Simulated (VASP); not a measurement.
```xyz
2
Lattice="0.0000 2.2005 2.2005 2.2005 0.0000 2.2005 2.2005 2.2005 0.0000" Properties=species:S:1:pos:R:3 pbc="T T T"
Al     0.0000     0.0000     0.0000
N      1.1003     1.0503     1.1003
```

Method: PBE GGA, VASP's PBE PAW potentials (set 64) (plane waves; VASP). Settings: 600 eV cut-off, 10×10×10 Γ-centred mesh, Gaussian smearing of 0.050 eV, potentials Al N.

**Question.** Give the force on each atom (eV/Å).

**Answer.** 
```csv
atom,Fx,Fy,Fz
Al1,0.000,-0.686,0.000
N2,0.000,0.686,0.000
```

**Question.** Give the stress tensor in GPa (positive for a compressed cell).

**Answer.** 
```
 0.31   0.00   3.05
 0.00  -0.12   0.00
 3.05   0.00   0.31
```
The pressure is its mean diagonal, 0.17 GPa.

The compound is AlN in the zinc blende structure, a metastable form; wurtzite is the usual one. This cell was strained or had an atom moved on purpose.
